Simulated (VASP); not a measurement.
Data:

```yaml
crystal:
  lattice:
    - [0.00000, 2.55920, 2.55920]
    - [2.55920, 0.00000, 2.55920]
    - [2.55920, 2.55920, 0.00000]
  atoms:
    - { symbol: Zr, position: [0.00000, 0.00000, 0.00000] }
    - { symbol: O, position: [0.25977, 0.24023, 0.24023] }
    - { symbol: O, position: [0.75000, 0.75000, 0.75000] }
```

The numbers are results of PBE GGA, VASP's PBE PAW potentials (set 64) (plane waves; VASP), not measurements. Settings: 600 eV cut-off, 8×8×8 Γ-centred mesh, Gaussian smearing of 0.050 eV, potentials Zr_sv O.

Problem. Which forces act on the atoms, in eV/Å?

Solution. 
| atom | Fx | Fy | Fz |
|---|---|---|---|
| Zr1 | -0.105 | 0.000 | 0.000 |
| O2 | 0.497 | 0.000 | 0.000 |
| O3 | -0.391 | 0.000 | 0.000 |

Problem. Give the stress tensor in GPa (positive for a compressed cell).

Solution. 
```
 0.05   0.00   0.00
 0.00  -0.16   1.46
 0.00   1.46  -0.16
```
The pressure is its mean diagonal, -0.09 GPa.

The compound is ZrO2 in the fluorite structure, the high-temperature cubic form, which is unstable at 0 K; the monoclinic form is the stable one. This cell was strained or had an atom moved on purpose.
